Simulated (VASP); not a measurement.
Input for VASP

**KPOINTS**
```
Automatic mesh
0
Gamma
11 11 7
0 0 0
```

**POSCAR**
```
MnAs
3.5717390
  0.5000000242  -0.8660253221   0.0000000000
  0.5000000242   0.8660253221   0.0000000000
  0.0000000000   0.0000000000   1.4850706427
Mn As
2 2
Cart
  0.0000000000   0.0000000000   0.7425353214
  0.0000000000   0.0000000000   0.0000000000
  0.5000000242   0.2886756847   0.3712676607
  0.5000000242  -0.2886756847   1.1138029820
```

INCAR:
```
ALGO=Normal
EDIFF=1E-7
ENCUT=400
GGA=PS
ISIF=2
ISMEAR=-5
ISPIN=2
LASPH=T
LCHARG=T
LMAXMIX=4
LORBIT=11
LREAL=F
LWAVE=F
MAGMOM=2.4 2.4 -0.1 -0.1
NEDOS=601
NELM=100
PREC=Accurate
SYSTEM=MnAs
```

POTCAR, in this order: Mn_pv As (PBE.64 set). Program: vasp_std.

### Question
Translate this PBEsol calculation to Quantum ESPRESSO's pw.x.

### Answer
One equivalent input (not run):
```
&CONTROL
  calculation = 'scf'
  pseudo_dir = './pseudo'
  outdir = './out'
  tprnfor = .true.
  tstress = .true.
/
&SYSTEM
  ibrav = 0
  nat = 4
  ntyp = 2
  ecutwfc = 96
  occupations = 'tetrahedra'
  input_dft = 'pbesol'
  nspin = 2
  starting_magnetization(1) = 0.24
  starting_magnetization(2) = -0.01
/
&ELECTRONS
  conv_thr = 7.3e-09
  electron_maxstep = 100
/
ATOMIC_SPECIES
  Mn 54.938 Mn.upf
  As 74.922 As.upf
CELL_PARAMETERS angstrom
     1.7858696   -3.0932164   -0.0000000
     1.7858696    3.0932164    0.0000000
     0.0000000   -0.0000000    5.3042847
ATOMIC_POSITIONS crystal
  Mn   0.0000000  0.0000000  0.5000000
  Mn   0.0000000  0.0000000  0.0000000
  As   0.3333330  0.6666670  0.2500000
  As   0.6666670  0.3333330  0.7500000
K_POINTS automatic
  11 11 7 0 0 0
```
The two are equivalent in intent, not identical: the potentials are each code's own (VASP's PAW set, PseudoDojo norm-conserving files in pw.x), so ENCUT and ecutwfc are chosen apart and not converted; conv_thr bounds pw.x's estimated SCF error, while EDIFF bounds the energy change between steps; starting_magnetization is a fraction of the valence charge and MAGMOM a moment in μB, so they match only roughly.

The compound is MnAs in the NiAs type structure. It was relaxed first, which changed the volume by -14 %.
